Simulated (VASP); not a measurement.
Method: PBE GGA, VASP's PBE PAW potentials (set 64) (plane waves; VASP).

The input files of a VASP run:

**INCAR**
```
# general
SYSTEM  = SnS2
PREC    = Accurate
ENCUT   = 390
LREAL   = F
LASPH   = T

# electronic loop
EDIFF   = 1E-6
NELM    = 100
ALGO    = Normal
LMAXMIX = 4

# smearing
ISMEAR  = -1
SIGMA   = 0.1

# functional
GGA     = PE

# ions
ISIF    = 2

# output
LWAVE   = F
LCHARG  = F
```

File POSCAR:
```
SnS2
1
    3.5240270000     0.0000000000     0.0000000000
   -1.7620140000     3.0518960000     0.0000000000
    0.0000000000     0.0000000000    16.9362990000
Sn S
1 2
Direct
  0.0000000000   0.0000000000   0.5000000000
  0.3333330000   0.6666670000   0.5866870000
  0.6666670000   0.3333330000   0.4133130000
```

### KPOINTS
```
Automatic mesh
0
Gamma
9 9 1
0 0 0
```

POTCAR, in this order: Sn_d S (PBE.64 set). Program: vasp_std.

Problem. What will the output report for the number of irreducible k-points (NKPTS), largest plane-wave count, number of space-group operations, FFT grid (NGX, NGY, NGZ)?

Solution. 
```
Item                                            Value
--------------------------------------  -------------
number of irreducible k-points (NKPTS)             12
largest plane-wave count                         3204
number of space-group operations                   12
FFT grid (NGX, NGY, NGZ)                24 × 24 × 112
```

The cell is a sheet with vacuum, built from a generated structure.
